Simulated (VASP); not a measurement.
Calculation: r2SCAN meta-GGA, VASP's PBE PAW potentials (set 64) (plane waves; VASP).

A VASP calculation is set up with these files.

POSCAR:
```
Ti
1
    1.4043227839    -2.4323584713     0.0000000000
    1.4043227839     2.4323584713     0.0000000000
    0.0000000000    -0.0000000000     4.4319688812
Ti
2
Direct
  0.3333330000   0.6666670000   0.2500000000
  0.6666670000   0.3333330000   0.7500000000
```

**INCAR**
```
SYSTEM=Ti
PREC=Accurate; ENCUT=500; LREAL=.FALSE.
LASPH=.TRUE.
EDIFF=1E-6; NELM=100; ALGO=Normal
LMAXMIX=4; LMIXTAU=.TRUE.
ISMEAR=1; SIGMA=0.1
METAGGA=R2SCAN
IBRION=2; NSW=40; ISIF=3
EDIFFG=-0.02; PSTRESS=200
LWAVE=.FALSE.; LCHARG=.FALSE.
```

File KPOINTS:
```
Regular mesh
0
G
15 15 8
```

POTCAR, in this order: Ti_sv (PBE.64 set). Program: vasp_std.

Task: Estimate the energy per atom (σ→0), band gap (on the k-mesh).

Result: 
```yaml
energy per atom (σ→0): -12.824 eV/atom
band gap (on the k-mesh): none (metal, semimetal or under 0.01 eV)
```

File OSZICAR:
```
...
DAV:   5    -0.256477521317E+02    0.13571E-04   -0.19211E-04  6816   0.156E-01    0.128E-02
DAV:   6    -0.256477732465E+02   -0.21115E-04   -0.59323E-05  4384   0.984E-02    0.107E-02
DAV:   7    -0.256477685411E+02    0.47054E-05   -0.30783E-06  3824   0.184E-02    0.367E-03
DAV:   8    -0.256477702814E+02   -0.17403E-05   -0.11444E-06  2336   0.169E-02    0.907E-04
DAV:   9    -0.256477687213E+02    0.15601E-05   -0.25776E-07  2216   0.764E-03    0.498E-04
DAV:  10    -0.256477697815E+02   -0.10602E-05   -0.79983E-08  2208   0.463E-03    0.149E-04
DAV:  11    -0.256477694315E+02    0.35002E-06   -0.35224E-08  2176   0.246E-03
   4 F= -.21864794E+02 E0= -.21864850E+02  d E =-.169701E-04
```

The material is Ti held in the hcp structure; at this pressure its stable phase is ω. This run relaxes it under an external pressure of 20 GPa. The starting cell was already compressed to about this pressure, so the volume barely changes and ends at 15.15 Å³/atom. F and E0 in the last line of OSZICAR include the pressure–volume term (they are enthalpies of the two-atom cell); the energy per atom above leaves it out. Symmetry was kept, so distortions that lower it aren't found.
